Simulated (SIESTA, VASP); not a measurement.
A VASP calculation is set up with these files.

POSCAR:
```
Al2HgS4
1
   -2.8294550000     2.8294550000     5.1993230000
    2.8294550000    -2.8294550000     5.1993230000
    2.8294550000     2.8294550000    -5.1993230000
Al Hg S
2 1 4
Direct
  0.2500000000   0.7500000000   0.5000000000
  0.5000000000   0.5000000000   0.0000000000
  0.0000000000   0.0000000000   0.0000000000
  0.1453600000   0.5974600000   0.0135400000
  0.4025400000   0.4160800000   0.5479000000
  0.5839200000   0.1318200000   0.9864600000
  0.8681800000   0.8546400000   0.4521000000
```

### INCAR
```
ALGO = Normal
EDIFF = 1E-6
ENCUT = 300
GGA = PS
ISIF = 2
ISMEAR = -1
LASPH = T
LCHARG = F
LMAXMIX = 6
LREAL = F
LWAVE = F
NELM = 100
PREC = Accurate
SIGMA = 0.01
SYSTEM = Al2HgS4
```

KPOINTS:
```
Automatic mesh
0
G
 6 6 6
0 0 0
```

POTCAR, in this order: Al Hg S (PBE.64 set). Program: vasp_std.

Task: Translate it to SIESTA.

Result: One input that does it (GGA PBEsol, numerical atomic orbitals TZP, PseudoDojo PBEsol standard norm-conserving potentials (rewritten from UPF to PSML)):
```
# files in the folder: Al.psml Hg.psml S.psml (PseudoDojo PBEsol standard)
SystemName  Al2HgS4
SystemLabel Al2HgS4

NumberOfAtoms                7
NumberOfSpecies              3
%block ChemicalSpeciesLabel
  1 13 Al
  2 80 Hg
  3 16 S
%endblock ChemicalSpeciesLabel
LatticeConstant              6.560838 Ang
%block LatticeVectors
    -0.431264268    0.431264268    0.792478491
     0.431264268   -0.431264268    0.792478491
     0.431264268    0.431264268   -0.792478491
%endblock LatticeVectors
AtomicCoordinatesFormat      Ang
%block AtomicCoordinatesAndAtomicSpecies
     2.829455000    0.000000000    2.599661500  1
     0.000000000    0.000000000    5.199323000  1
     0.000000000    0.000000000    0.000000000  2
     1.317507426   -1.240885785    3.791762277  3
     1.588569215    1.511947574    1.407560723  3
     1.511947574    4.070340785   -1.407560723  3
     1.240885785    1.317507426    6.606883723  3
%endblock AtomicCoordinatesAndAtomicSpecies

XC.functional                GGA
XC.authors                   PBEsol
PAO.BasisSize                TZP
PAO.EnergyShift              0.005 Ry
MeshCutoff                   400 Ry
%block kgrid.MonkhorstPack
    6   0   0  0.0
    0   6   0  0.0
    0   0   6  0.0
%endblock kgrid.MonkhorstPack
OccupationFunction           FD
ElectronicTemperature        116.05 K

MaxSCFIterations             150
SCF.Mixer.Method             Broyden
SCF.Mixer.Weight             0.25
SCF.Mixer.History            6
SCF.DM.Tolerance             1.0E-05
Diag.ParallelOverK           true
WriteForces                  true
```
Both inputs were run and reached self-consistency, which says nothing on mesh or cut-off. Potentials, basis and cut-offs are each code's own, so they don't translate, and total energies aren't comparable.

The structure comes from a computed database's Al2HgS4 entry; how it stands against other phases isn't given here. The cell was not relaxed at this level, and it may have been scaled.
